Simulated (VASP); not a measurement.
Computed with r2SCAN meta-GGA, VASP's PBE PAW potentials (set 64) (plane waves; VASP).

VASP ran on this input.

POSCAR:
```
BN
1.0
  0.0000000000   1.8065738483   1.8336724560
  1.8065738483   0.0000000000   1.8336724560
  1.8065738483   1.8065738483   0.0000000000
B N
1 1
Direct
  0.0000000000   0.0000000000   0.0000000000
  0.2500000000   0.2500000000   0.2500000000
```

KPOINTS:
```
Automatic mesh
0
Gamma
12 12 12
0 0 0
```

### INCAR
```
! general
SYSTEM  = BN
PREC    = Accurate
ENCUT   = 600
LREAL   = .FALSE.
LASPH   = .TRUE.

! electronic loop
EDIFF   = 1E-7
NELM    = 100
ALGO    = Normal
LMIXTAU = .TRUE.

! smearing
ISMEAR  = 0
SIGMA   = 0.05

! functional
METAGGA = R2SCAN

! ions
IBRION  = 2
NSW     = 30
ISIF    = 2
EDIFFG  = -0.01

! output
LWAVE   = .FALSE.
LCHARG  = .FALSE.
```

POTCAR, in this order: B N (PBE.64 set). Program: vasp_std.

Output of the run:

File OUTCAR:
```
 ion  position               nearest neighbor table
   1  0.000  0.000  0.000-   2 1.57   2 1.57   2 1.57   2 1.57
   2  0.250  0.250  0.250-   1 1.57   1 1.57   1 1.57   1 1.57
  LATTYP: Found a body centered tetragonal cell.
 ALAT       =     2.5548812377
 C/A-ratio  =     1.4354267658
 Subroutine PRICEL returns:
 Original cell was already a primitive cell.
 Subroutine GETGRP returns: Found  8 space group operations
The static configuration has the point symmetry D_2d.
The dynamic configuration has the point symmetry D_2d.
 Subroutine INISYM returns: Found  8 space group operations
 Subroutine IBZKPT returns following result:
 Found    163 irreducible k-points:

 Following reciprocal coordinates:
            Coordinates               Weight
  0.000000  0.000000  0.000000      1.000000
  0.083333  0.000000  0.000000      8.000000
  0.166667  0.000000  0.000000      8.000000
  0.250000 -0.000000  0.000000      8.000000
  0.333333  0.000000  0.000000      8.000000
  0.416667  0.000000  0.000000      8.000000
  0.500000 -0.000000  0.000000      4.000000
  0.083333  0.083333  0.000000      2.000000
...
```

File OSZICAR:
```
       N       E                     dE             d eps       ncg     rms          rms(c)
DAV:   1     0.115962041014E+02    0.11596E+02   -0.58435E+03  2648   0.114E+03
DAV:   2    -0.221168452419E+02   -0.33713E+02   -0.32563E+02  3568   0.211E+02
DAV:   3    -0.224000583381E+02   -0.28321E+00   -0.28321E+00  3184   0.229E+01
DAV:   4    -0.224003611778E+02   -0.30284E-03   -0.30284E-03  3648   0.672E-01
DAV:   5    -0.224003612673E+02   -0.89530E-07   -0.89530E-07  2992   0.925E-03    0.653E+00
DAV:   6    -0.189040216673E+02    0.34963E+01   -0.17920E+00  3632   0.114E+01    0.395E+00
DAV:   7    -0.194120255383E+02   -0.50800E+00   -0.11999E+00  2992   0.888E+00    0.162E+00
DAV:   8    -0.181685510000E+02    0.12435E+01   -0.98844E-01  2672   0.819E+00    0.174E+00
DAV:   9    -0.191652813639E+02   -0.99673E+00   -0.23277E-01  2648   0.522E+00    0.411E-01
DAV:  10    -0.191699171977E+02   -0.46358E-02   -0.53632E-02  3496   0.210E+00    0.149E-01
DAV:  11    -0.191664048407E+02    0.35124E-02   -0.37844E-03  2608   0.958E-01    0.801E-02
DAV:  12    -0.191684653406E+02   -0.20605E-02   -0.14298E-03  2608   0.464E-01    0.237E-02
DAV:  13    -0.191682844457E+02    0.18089E-03   -0.95834E-05  2856   0.102E-01    0.816E-03
DAV:  14    -0.191683090575E+02   -0.24612E-04   -0.76197E-06  2712   0.370E-02    0.516E-03
DAV:  15    -0.191683181024E+02   -0.90449E-05   -0.15763E-06  2744   0.199E-02    0.225E-03
DAV:  16    -0.191683194898E+02   -0.13874E-05   -0.55629E-07  3208   0.978E-03    0.113E-03
DAV:  17    -0.191683191115E+02    0.37824E-06   -0.43391E-08  1336   0.315E-03    0.695E-04
DAV:  18    -0.191683192859E+02   -0.17439E-06   -0.32570E-08  1304   0.201E-03    0.234E-04
DAV:  19    -0.191683192579E+02    0.28060E-07   -0.39718E-09  1304   0.748E-04
   1 F= -.19168319E+02 E0= -.19168319E+02  d E =-.191683E+02
```

OUTCAR:
```
------------------------ aborting loop because EDIFF is reached ----------------------------------------
  FORCE on cell =-STRESS in cart. coord.  units (eV):
  Direction    XX          YY          ZZ          XY          YZ          ZX
  --------------------------------------------------------------------------------------
  Total       -0.1784483     -0.1784483     -0.8996907      0.0000000     -0.0000000      0.0000000
  in kB      -23.8869058    -23.8869058   -120.4316453      0.0000000     -0.0000000      0.0000000
  external PRESSURE =     -56.0684856 kB  Pullay stress =       0.0000000 kB
  volume of cell :       11.97
      direct lattice vectors                 reciprocal lattice vectors
     0.000000000  1.806573848  1.833672456    -0.276766987  0.276766987  0.272676834
     1.806573848  0.000000000  1.833672456     0.276766987 -0.276766987  0.272676834
     1.806573848  1.806573848  0.000000000     0.276766987  0.276766987 -0.272676834
  FREE ENERGIE OF THE ION-ELECTRON SYSTEM (eV)
  ---------------------------------------------------
  free  energy   TOTEN  =       -19.1683192579 eV

  energy  without entropy=      -19.1683192579  energy(sigma->0) =      -19.16831926

 reached required accuracy - stopping structural energy minimisation
```
(Selected blocks of OUTCAR.)

The compound is BN in the zinc blende structure. This cell was strained or had an atom moved on purpose.
